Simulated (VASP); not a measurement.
# CsBe3Ge3 (Pm-3m) in VASP: notebook

The runs below take CsBe3Ge3 through single point, relaxation of cell and atoms, with PBE.

Program: VASP 6.6.1. These are calculated values, not measurements. Logs are shortened: lines on timing, memory, paths and dates and some standing lists are left out, and cuts for length are marked.

## (1) The cell of the first run

The structure is cubic, space group Pm-3m (No. 221). The conventional cell has a = 5.388 Å, b = 5.388 Å, c = 5.388 Å, α = 90.00°, β = 90.00°, γ = 90.00°. Cs (site symmetry m-3m) is surrounded by 6 Ge at 2.69 Å. Be (site symmetry 4/mmm) is surrounded by 4 Ge at 2.69 Å. Around Ge (site symmetry 4/mmm) lie 2 Cs at 2.69 Å and 4 Be at 2.69 Å.

The cell was built by a generator and needn't be a form met in nature.

## (2) Single point, PBE (species swapped into the Ca3PCl3 type (Pm-3m, No. 221))

The input, INCAR:

```
SYSTEM = CsBe3Ge3
ALGO = Normal
EDIFF = 1E-7
ENCUT = 520
GGA = PE
ISIF = 2
ISMEAR = 0
LASPH = .TRUE.
LCHARG = .TRUE.
LELF = .TRUE.
LREAL = .FALSE.
LVHAR = .TRUE.
LWAVE = .FALSE.
NBANDS = 38
NELM = 60
PREC = Accurate
SIGMA = 0.1
```

The input, KPOINTS:

```
k-points
0
G
  4 4 4
  0 0 0
```

The input, POSCAR:

```
CsBe3Ge3
1.0
    5.3879750124      0.0000000000      0.0000000000
    0.0000000000      5.3879750124      0.0000000000
    0.0000000000      0.0000000000      5.3879750124
Cs Be Ge
1 3 3
Direct
    0.0000000000      0.0000000000      0.0000000000
    0.0000000000      0.5000000000      0.5000000000
    0.5000000000      0.0000000000      0.5000000000
    0.5000000000      0.5000000000      0.0000000000
    0.5000000000      0.0000000000      0.0000000000
    0.0000000000      0.5000000000      0.0000000000
    0.0000000000      0.0000000000      0.5000000000
```

Potentials or basis: VASP PAW PBE potentials, release 64 (Cs_sv, Be, Ge_d).

On the command line:

```console
cat potpaw_PBE.64/Cs_sv/POTCAR potpaw_PBE.64/Be/POTCAR potpaw_PBE.64/Ge_d/POTCAR > POTCAR
mpirun -np 1 vasp_std > vasp.out
```

OUTCAR:

```text
SYSTEM = CsBe3Ge3
   EDIFF = 1E-7
   ENCUT = 520
   GGA = PE
   ISIF = 2
   ISMEAR = 0
   LASPH = .TRUE.
   LREAL = .FALSE.
   NELM = 60
   PREC = Accurate

 ion  position               nearest neighbor table
   1  0.000  0.000  0.000-   5 2.69   6 2.69   7 2.69   7 2.69   6 2.69   5 2.69
   2  0.000  0.500  0.500-
   3  0.500  0.000  0.500-
   4  0.500  0.500  0.000-
   5  0.500  0.000  0.000-   1 2.69   1 2.69
   6  0.000  0.500  0.000-   1 2.69   1 2.69
   7  0.000  0.000  0.500-   1 2.69   1 2.69

  LATTYP: Found a simple cubic cell.
 ALAT       =     5.3879750124

  Lattice vectors:

 A1 = (   5.3879750124,   0.0000000000,   0.0000000000)
 A2 = (   0.0000000000,   5.3879750124,   0.0000000000)
 A3 = (   0.0000000000,   0.0000000000,   5.3879750124)

Analysis of symmetry for initial positions (statically):
=====================================================================
 Subroutine PRICEL returns:
 Original cell was already a primitive cell.

 Routine SETGRP: Setting up the symmetry group for a
 simple cubic supercell.

 Subroutine GETGRP returns: Found 48 space group operations
 (whereof 48 operations were pure point group operations)
 out of a pool of 48 trial point group operations.

The static configuration has the point symmetry O_h .

Analysis of symmetry for dynamics (positions and initial velocities):
=====================================================================
 Subroutine PRICEL returns:
 Original cell was already a primitive cell.

 Routine SETGRP: Setting up the symmetry group for a
 simple cubic supercell.

 Subroutine GETGRP returns: Found 48 space group operations
 (whereof 48 operations were pure point group operations)
 out of a pool of 48 trial point group operations.

The dynamic configuration has the point symmetry O_h .

 Subroutine INISYM returns: Found 48 space group operations
 (whereof 48 operations are pure point group operations),
 and found     1 'primitive' translations

----------------------------------------------------------------------------------------

                                     Primitive cell

  volume of cell :     156.4144

  direct lattice vectors                    reciprocal lattice vectors
     5.387975012  0.000000000  0.000000000     0.185598485  0.000000000  0.000000000
     0.000000000  5.387975012  0.000000000     0.000000000  0.185598485  0.000000000
     0.000000000  0.000000000  5.387975012     0.000000000  0.000000000  0.185598485

  length of vectors
     5.387975012  5.387975012  5.387975012     0.185598485  0.185598485  0.185598485

  position of ions in fractional coordinates (direct lattice)
     0.000000000  0.000000000  0.000000000
     0.000000000  0.500000000  0.500000000
     0.500000000  0.000000000  0.500000000
     0.500000000  0.500000000  0.000000000
     0.500000000  0.000000000  0.000000000
     0.000000000  0.500000000  0.000000000
     0.000000000  0.000000000  0.500000000

  ion indices of the primitive-cell ions
   primitive index   ion index
                 1           1
                 2           2
                 3           3
                 4           4
                 5           5
                 6           6
                 7           7

----------------------------------------------------------------------------------------

 KPOINTS: k-points

Automatic generation of k-mesh.
 Grid dimensions read from file:
 generate k-points for:    4    4    4

 Generating k-lattice:

  Cartesian coordinates                     Fractional coordinates (reciprocal lattice)
     0.046399621  0.000000000  0.000000000     0.250000000  0.000000000  0.000000000
     0.000000000  0.046399621  0.000000000     0.000000000  0.250000000  0.000000000
     0.000000000  0.000000000  0.046399621     0.000000000  0.000000000  0.250000000

  Length of vectors
     0.046399621  0.046399621  0.046399621

  Shift w.r.t. Gamma in fractional coordinates (k-lattice)
     0.000000000  0.000000000  0.000000000

 Subroutine IBZKPT returns following result:
 ===========================================

 Found     10 irreducible k-points:

 Following reciprocal coordinates:
            Coordinates               Weight
  0.000000  0.000000  0.000000      1.000000
  0.250000  0.000000  0.000000      6.000000
  0.500000  0.000000  0.000000      3.000000
  0.250000  0.250000  0.000000     12.000000
  0.500000  0.250000  0.000000     12.000000
  0.500000  0.500000  0.000000      3.000000
  0.250000  0.250000  0.250000      8.000000
  0.500000  0.250000  0.250000     12.000000
  0.500000  0.500000  0.250000      6.000000
  0.500000  0.500000  0.500000      1.000000
   k-points           NKPTS =     10   k-points in BZ     NKDIM =     10   number of bands    NBANDS=     38
   number of dos      NEDOS =    301   number of ions     NIONS =      7
   total plane-waves  NPLWV =  64000
   dimension x,y,z NGX =    40 NGY =   40 NGZ =   40
   dimension x,y,z NGXF=    80 NGYF=   80 NGZF=   80
   ions per type =               1   3   3
   NGX,Y,Z   is equivalent  to a cutoff of  12.34, 12.34, 12.34 a.u.
   NGXF,Y,Z  is equivalent  to a cutoff of  24.68, 24.68, 24.68 a.u.
 SYSTEM =  CsBe3Ge3
   PREC   = accura    normal or accurate (medium, high low for compatibility)
   ISTART =      0    job   : 0-new  1-cont  2-samecut
   ICHARG =      2    charge: 1-file 2-atom 10-const
   ISPIN  =      1    spin polarized calculation?
   LNONCOLLINEAR =      F non collinear calculations
   LSORBIT =      F    spin-orbit coupling
   LASPH  =      T    aspherical Exc in radial PAW
   ENCUT  =  520.0 eV  38.22 Ry    6.18 a.u.  10.02 10.02 10.02*2*pi/ulx,y,z
   NELM   =     60;   NELMIN=  2; NELMDL= -5     # of ELM steps
   EDIFF  = 0.1E-06   stopping-criterion for ELM
   LREAL  =      F    real-space projection
   EDIFFG = 0.1E-05   stopping-criterion for IOM
   NSW    =      0    number of steps for IOM
   IBRION =     -1    ionic relax: 0-MD 1-quasi-New 2-CG
   NFREE  =      0    steps in history (QN), initial steepest desc. (CG)
   ISIF   =      2    stress and relaxation
   ISYM   =      2    0-nonsym 1-usesym 2-fastsym
   POTIM  = 0.5000    time-step for ionic-motion
   TEBEG  =    0.0;   TEEND  =   0.0 temperature during run
   PSTRESS=    0.0 pullay stress
   NELECT =      57.0000    total number of electrons
   NUPDOWN=      -1.0000    fix difference up-down
   EMIN   =  10.00;   EMAX   =-10.00  energy-range for DOS
   EFERMI =   0.00;   METHOD = LEGACY
   ISMEAR =     0;   SIGMA  =   0.10  broadening in eV -4-tet -1-fermi 0-gaus
   EFERMI_NEDOS =   21; number of points for ismear=-14 and -15
   IALGO  =     38    algorithm
   IMIX   =      4    mixing-type and parameters
     AMIX     =   0.40;   BMIX     =  1.00
     AMIX_MAG =   1.60;   BMIX_MAG =  1.00
  volume/ion in A,a.u.               =      22.34       150.79
  Fermi-wavevector in a.u.,A,eV,Ry     =   1.169340  2.209733 18.604014  1.367356
  Thomas-Fermi vector in A             =   2.305814
   LORBIT       =      0    0 simple, 1 ext, 2 COOP (PROOUT), +10 PAW based schemes
   GGA     = PE    functional components
   LHFCALC =     F    Hartree Fock is set to
   AEXX    =    0.0000 exact exchange contribution
   IVDW    =     0    specifies the selected vdW correction
   LEPSILON=     F    determine dielectric tensor
   LRPA    =     F    only Hartree local field effects (RPA)
 non-spin polarized calculation
 Gauss-broadening in eV      SIGMA  =   0.10
  energy-cutoff  :      520.00
  volume of cell :      156.41
 maximum number of plane-waves:      4224
   NGX = 21   NGY = 21   NGZ = 21

 number of electron      56.9999892 magnetization

 Free energy of the ion-electron system (eV)
  ---------------------------------------------------
  ext. energy  EPLUGINS =         0.00000000
  ---------------------------------------------------
  free energy    TOTEN  =       -15.79902101 eV

  energy without entropy =      -15.77631958  energy(sigma->0) =      -15.78767029

 E-fermi :   3.3881     XC(G=0):  -9.2067

 val. band max:        3.3161905490   @ k =   0.5000   0.2500   0.2500
 cond. band min:       3.4234247414   @ k =   0.5000   0.5000   0.2500
 fundamental gap:      0.1072341924
 Fermi energy:         3.3881496757

 k-point     1 :       0.0000    0.0000    0.0000
  band No.  band energies     occupation
      1     -21.2816      2.00000
      2     -21.1017      2.00000
      3     -21.1017      2.00000
      4     -21.0251      2.00000
      5     -21.0251      2.00000
      6     -21.0251      2.00000
[... 30 lines left out ...]
     37       7.0592      0.00000
     38       7.8982      0.00000

 k-point     2 :       0.2500    0.0000    0.0000
  band No.  band energies     occupation
      1     -21.2550      2.00000
      2     -21.1062      2.00000
      3     -21.1017      2.00000
      4     -21.0251      2.00000
      5     -21.0228      2.00000
      6     -21.0228      2.00000
[... 30 lines left out ...]
     37       7.1457      0.00000
     38       7.1457      0.00000

 k-point     3 :       0.5000    0.0000    0.0000
  band No.  band energies     occupation
      1     -21.2255      2.00000
      2     -21.1130      2.00000
      3     -21.1017      2.00000
      4     -21.0251      2.00000
      5     -21.0174      2.00000
      6     -21.0174      2.00000
[... 30 lines left out ...]
     37       7.5975      0.00000
     38       7.6958      0.00000

 k-point     4 :       0.2500    0.2500    0.0000
  band No.  band energies     occupation
      1     -21.2282      2.00000
      2     -21.1074      2.00000
      3     -21.1045      2.00000
      4     -21.0234      2.00000
      5     -21.0223      2.00000
      6     -21.0212      2.00000
[... 30 lines left out ...]
     37       7.5011      0.00000
     38       8.0220      0.00000

 k-point     5 :       0.5000    0.2500    0.0000
  band No.  band energies     occupation
      1     -21.1980      2.00000
      2     -21.1132      2.00000
      3     -21.1055      2.00000
      4     -21.0230      2.00000
      5     -21.0174      2.00000
      6     -21.0174      2.00000
[... 30 lines left out ...]
     37       7.8197      0.00000
     38       7.9768      0.00000

 k-point     6 :       0.5000    0.5000    0.0000
  band No.  band energies     occupation
      1     -21.1658      2.00000
      2     -21.1133      2.00000
      3     -21.1133      2.00000
      4     -21.0196      2.00000
      5     -21.0173      2.00000
      6     -21.0173      2.00000
[... 30 lines left out ...]
     37       7.6248      0.00000
     38       8.3853      0.00000

 k-point     7 :       0.2500    0.2500    0.2500
  band No.  band energies     occupation
      1     -21.2016      2.00000
      2     -21.1075      2.00000
      3     -21.1075      2.00000
      4     -21.0223      2.00000
      5     -21.0208      2.00000
      6     -21.0208      2.00000
[... 30 lines left out ...]
     37       7.4344      0.00000
     38       8.7668      0.00000

 k-point     8 :       0.5000    0.2500    0.2500
  band No.  band energies     occupation
      1     -21.1714      2.00000
      2     -21.1133      2.00000
      3     -21.1076      2.00000
      4     -21.0217      2.00000
      5     -21.0181      2.00000
      6     -21.0178      2.00000
[... 30 lines left out ...]
     37       7.4224      0.00000
     38       7.4714      0.00000

 k-point     9 :       0.5000    0.5000    0.2500
  band No.  band energies     occupation
      1     -21.1402      2.00000
      2     -21.1135      2.00000
      3     -21.1135      2.00000
      4     -21.0194      2.00000
      5     -21.0185      2.00000
      6     -21.0185      2.00000
[... 30 lines left out ...]
     37       7.5374      0.00000
     38       7.5374      0.00000

 k-point    10 :       0.5000    0.5000    0.5000
  band No.  band energies     occupation
      1     -21.1137      2.00000
      2     -21.1137      2.00000
      3     -21.1137      2.00000
      4     -21.0191      2.00000
      5     -21.0191      2.00000
      6     -21.0191      2.00000
[... 30 lines left out ...]
     37       7.4057      0.00000
     38       7.4057      0.00000

------------------------ aborting loop because EDIFF is reached ----------------------------------------

  FORCE on cell =-STRESS in cart. coord.  units (eV):
  Direction    XX          YY          ZZ          XY          YZ          ZX
  --------------------------------------------------------------------------------------
  -------------------------------------------------------------------------------------
  Total        0.6625773      0.6625773      0.6625773      0.0000000      0.0000000     -0.0000000
  in kB        6.7868840      6.7868840      6.7868840      0.0000000      0.0000000     -0.0000000
  external PRESSURE =       6.7868840 kB  Pullay stress =       0.0000000 kB

 VOLUME and BASIS-vectors are now :
 -----------------------------------------------------------------------------
  energy-cutoff  :      520.00
  volume of cell :      156.41
      direct lattice vectors                 reciprocal lattice vectors
     5.387975012  0.000000000  0.000000000     0.185598485  0.000000000  0.000000000
     0.000000000  5.387975012  0.000000000     0.000000000  0.185598485  0.000000000
     0.000000000  0.000000000  5.387975012     0.000000000  0.000000000  0.185598485

 POSITION                                       TOTAL-FORCE (eV/Angst)
 -----------------------------------------------------------------------------------
      0.00000      0.00000      0.00000         0.000000      0.000000      0.000000
      0.00000      2.69399      2.69399         0.000000      0.000000      0.000000
      2.69399      0.00000      2.69399         0.000000      0.000000      0.000000
      2.69399      2.69399      0.00000         0.000000      0.000000      0.000000
      2.69399      0.00000      0.00000         0.000000      0.000000      0.000000
      0.00000      2.69399      0.00000         0.000000      0.000000      0.000000
      0.00000      0.00000      2.69399         0.000000      0.000000      0.000000
 -----------------------------------------------------------------------------------
    total drift:                               -0.000000      0.000000     -0.000000

  FREE ENERGIE OF THE ION-ELECTRON SYSTEM (eV)
  ---------------------------------------------------
  free  energy   TOTEN  =       -15.7990210128 eV

  energy  without entropy=      -15.7763195763  energy(sigma->0) =      -15.78767029
```

Run time: 63 s. Hardware: 1 thread of Intel Xeon Platinum 8488C (Sapphire Rapids), shared host; peak memory 0.25 GiB.

Results:

```
Free energy            : -15.7990 eV
Pressure               : 0.7 GPa
Band gap on the k mesh : none (metal or under the smearing width)
```

## (3) Relaxation of cell and atoms, PBE (species swapped into the Ca3PCl3 type (Pm-3m, No. 221))

The input, INCAR:

```
SYSTEM = CsBe3Ge3
PREC = Accurate
ENCUT = 600
EDIFF = 1E-6
ISMEAR = 0
SIGMA = 0.1
LREAL = .FALSE.
LASPH = .TRUE.
NELM = 80
ALGO = Normal
ISIF = 3
LWAVE = .FALSE.
LCHARG = .FALSE.
GGA = PE
IBRION = 2
NSW = 90
EDIFFG = -0.04
```

The input, KPOINTS:

```
Automatic mesh
0
G
  4 4 4
  0 0 0
```

Changes to POSCAR since step 2:

```diff
@@ -2,5 +2,5 @@
 1.0
-    5.3879750124      0.0000000000      0.0000000000
-    0.0000000000      5.3879750124      0.0000000000
-    0.0000000000      0.0000000000      5.3879750124
+    5.1375208700      0.0000000000      0.0000000000
+    0.0000000000      5.1375208700      0.0000000000
+    0.0000000000      0.0000000000      5.1375208700
 Cs Be Ge
```

Potentials or basis: VASP PAW PBE potentials, release 64 (Cs_sv, Be, Ge_d).

On the command line:

```console
cat potpaw_PBE.64/Cs_sv/POTCAR potpaw_PBE.64/Be/POTCAR potpaw_PBE.64/Ge_d/POTCAR > POTCAR
mpirun -np 1 vasp_std > vasp.out
```

Wall time 96 s (1 thread of Intel Xeon Platinum 8488C (Sapphire Rapids), shared host); peak memory 0.29 GiB.

The run converged. Its results:

| Property | Result |
| --- | --- |
| Free energy | -15.8036 eV |
| Relaxed volume | 22.79 Å³/atom |
| Relaxed cell | a = 5.423 Å, b = 5.423 Å, c = 5.423 Å, α = 90.00°, β = 90.00°, γ = 90.00° |
| Space group after relaxing (to 0.05 Å) | Pm-3m (No. 221) |
| Energy gained by relaxing | 85.4 meV/atom |
| Ionic steps | 2 |
| Pressure after relaxing | -0.2 GPa |
| Band gap on the k mesh | none (metal or under the smearing width) |

Step by step:
| step | energy change (eV) | largest force (eV/Å) | pressure (GPa) | volume (Å³) |
| --- | --- | --- | --- | --- |
| 1 | 0.0000 | 0.0000 | 9.54 | 135.60 |
| 2 | -0.5975 | 0.0000 | -0.16 | 159.52 |

Final structure:
```cif
data_structure
_symmetry_space_group_name_H-M 'P 1'
_symmetry_Int_Tables_number 1
_cell_length_a 5.4234
_cell_length_b 5.4234
_cell_length_c 5.4234
_cell_angle_alpha 90.000
_cell_angle_beta 90.000
_cell_angle_gamma 90.000
_cell_volume 159.52
loop_
_atom_site_label
_atom_site_type_symbol
_atom_site_fract_x
_atom_site_fract_y
_atom_site_fract_z
_atom_site_occupancy
Cs1 Cs 0.00000 0.00000 0.00000 1
Be1 Be 0.00000 0.50000 0.50000 1
Be2 Be 0.50000 0.00000 0.50000 1
Be3 Be 0.50000 0.50000 0.00000 1
Ge1 Ge 0.50000 0.00000 0.00000 1
Ge2 Ge 0.00000 0.50000 0.00000 1
Ge3 Ge 0.00000 0.00000 0.50000 1
```

Levels at points of the mesh, in eV from the Fermi level:
```tsv
k point	band 27	band 28	band 29	band 30	band 31	band 32
(0.00, 0.00, 0.00)	-1.07	-1.07	-0.15	0.33	0.33	2.57
(0.50, 0.00, 0.00)	-1.41	-1.41	-1.03	0.33	2.82	2.92
(0.50, 0.50, 0.00)	-2.13	-0.87	-0.86	1.11	1.69	1.77
(0.50, 0.50, 0.50)	-0.71	-0.70	-0.70	2.09	2.09	2.09
```

Caveat: the volume moved by over 15 % at a fixed basis, so the end points are rough.

## (4) Single point, PBE (species swapped into the Ca3PCl3 type (Pm-3m, No. 221))

The input, INCAR:

```
SYSTEM = CsBe3Ge3
  PREC = Accurate
  ENCUT = 520
  EDIFF = 1E-6
  ISMEAR = 0
  SIGMA = 0.1
  LREAL = .False.
  LASPH = .True.
  NELM = 60
  ALGO = Fast
  ISIF = 2
  LWAVE = .False.
  LCHARG = .False.
  GGA = PE
  NBANDS = 38
```

The input, KPOINTS:

```
regular mesh
0
Gamma
  4 4 4
  0 0 0
```

POSCAR is that of step 3.

On the command line:

```console
cat potpaw_PBE.64/Cs_sv/POTCAR potpaw_PBE.64/Be/POTCAR potpaw_PBE.64/Ge_d/POTCAR > POTCAR
mpirun -np 1 vasp_std > vasp.out
```

Run time: 54 s. Hardware: 1 thread of Intel Xeon Platinum 8488C (Sapphire Rapids), shared host; peak memory 0.26 GiB.

Results (log left out):

```yaml
Free_energy: -15.2056 eV
Pressure: 9.5 GPa
Band_gap_on_the_k_mesh: none (metal or under the smearing width)
```

Levels at points of the mesh, in eV from the Fermi level:
```
           k point  band 24  band 25  band 26  band 27  band 28  band 29  band 30  band 31  band 32  band 33
(0.00, 0.00, 0.00)    -2.31    -2.31    -1.32    -1.32    -1.32     0.35     0.87     0.87     2.29     2.29
(0.50, 0.00, 0.00)    -2.88    -2.63    -2.58    -1.64    -1.64    -1.15     0.91     2.57     3.06     3.06
(0.50, 0.50, 0.00)    -2.62    -2.62    -2.36    -2.36    -1.11    -0.77     0.99     1.55     2.02     3.77
(0.50, 0.50, 0.50)    -4.94    -4.94    -1.41    -0.90    -0.90    -0.32     2.44     2.44     2.44     3.26
```

[end of part 1 of 2]
